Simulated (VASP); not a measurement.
Method: LDA (Ceperley-Alder, Perdew-Zunger), VASP's LDA PAW potentials (set 64) (plane waves; VASP 6.6.1).

VASP ran on this input.

File POSCAR:
```
BAs
1
    4.7377901185     0.0000000000     0.0000000000
    0.0000000000     3.3555002075     0.0000000000
    0.0000000000     0.0000000000     3.3538291811
B As
2 2
Direct
  1.0000000000   0.0000000000   1.0000000000
  0.5000000000   0.5000000000   0.5000000000
  0.2500000000   1.0000000000   0.5000000000
  0.7500000000   0.5000000000   1.0000000000
```

**INCAR**
```
SYSTEM = BAs
PREC = Accurate
ENCUT = 620
EDIFF = 1E-6
NELM = 100
ALGO = Normal
LREAL = .FALSE.
LASPH = .TRUE.
ISMEAR = 0
SIGMA = 0.05
LMAXMIX = 4
LWAVE = .FALSE.
LCHARG = .FALSE.
IBRION = 2
ISIF = 3
NSW = 30
EDIFFG = -0.01
LATTICE_CONSTRAINTS = .FALSE. .FALSE. .TRUE.
```

KPOINTS:
```
K-points
0
gamma
5 7 7
0 0 0
```

POTCAR, in this order: B As (LDA.64 set). Program: vasp_std.

The run wrote:

File OSZICAR:
```
       N       E                     dE             d eps       ncg     rms          rms(c)
DAV:   1     0.507494020316E+02    0.50749E+02   -0.76522E+03  1152   0.134E+03
DAV:   2    -0.237461160255E+02   -0.74496E+02   -0.68921E+02  1620   0.187E+02
DAV:   3    -0.273517597049E+02   -0.36056E+01   -0.35752E+01  1544   0.434E+01
DAV:   4    -0.273927323375E+02   -0.40973E-01   -0.40844E-01  1456   0.462E+00
DAV:   5    -0.273934935603E+02   -0.76122E-03   -0.76091E-03  1484   0.545E-01    0.734E+00
DAV:   6    -0.260469792544E+02    0.13465E+01   -0.26707E+00  1396   0.989E+00    0.353E+00
DAV:   7    -0.258783163031E+02    0.16866E+00   -0.41570E-01  1600   0.402E+00    0.122E+00
DAV:   8    -0.258511294419E+02    0.27187E-01   -0.41106E-02  1384   0.140E+00    0.186E-01
DAV:   9    -0.258509804221E+02    0.14902E-03   -0.18155E-03  1444   0.328E-01    0.700E-02
DAV:  10    -0.258509952372E+02   -0.14815E-04   -0.37769E-04  1432   0.111E-01    0.303E-02
DAV:  11    -0.258509873619E+02    0.78752E-05   -0.45481E-05  1460   0.497E-02    0.152E-02
DAV:  12    -0.258509871452E+02    0.21673E-06   -0.25778E-06  1244   0.114E-02
   1 F= -.25850987E+02 E0= -.25850987E+02  d E =-.258510E+02
```

### OUTCAR
```
------------------------ aborting loop because EDIFF is reached ----------------------------------------
  FORCE on cell =-STRESS in cart. coord.  units (eV):
  Direction    XX          YY          ZZ          XY          YZ          ZX
  --------------------------------------------------------------------------------------
  Total        0.0472729     -0.0401571      0.0182802      0.0000000      0.0000000      0.0000000
  in kB        1.4205258     -1.2066976      0.5493097      0.0000000      0.0000000      0.0000000
  external PRESSURE =       0.2543793 kB  Pullay stress =       0.0000000 kB
  volume of cell :       53.32
      direct lattice vectors                 reciprocal lattice vectors
     4.737790119  0.000000000  0.000000000     0.211068869  0.000000000  0.000000000
     0.000000000  3.355500207  0.000000000     0.000000000  0.298018161  0.000000000
     0.000000000  0.000000000  3.353829181     0.000000000  0.000000000  0.298166647
  FREE ENERGIE OF THE ION-ELECTRON SYSTEM (eV)
  ---------------------------------------------------
  free  energy   TOTEN  =       -25.8509871452 eV

  energy  without entropy=      -25.8509871452  energy(sigma->0) =      -25.85098715

 reached required accuracy - stopping structural energy minimisation
```
(Selected blocks of OUTCAR.)

The compound is BAs in the zinc blende structure. This is a periodic bulk cell without vacuum that stands for a (110) film held at a nominal in-plane strain of +0 % and +0 %; only the third axis, along the film's normal, may relax. The held axes are slightly off the cubic ratio, and small in-plane stresses remain.
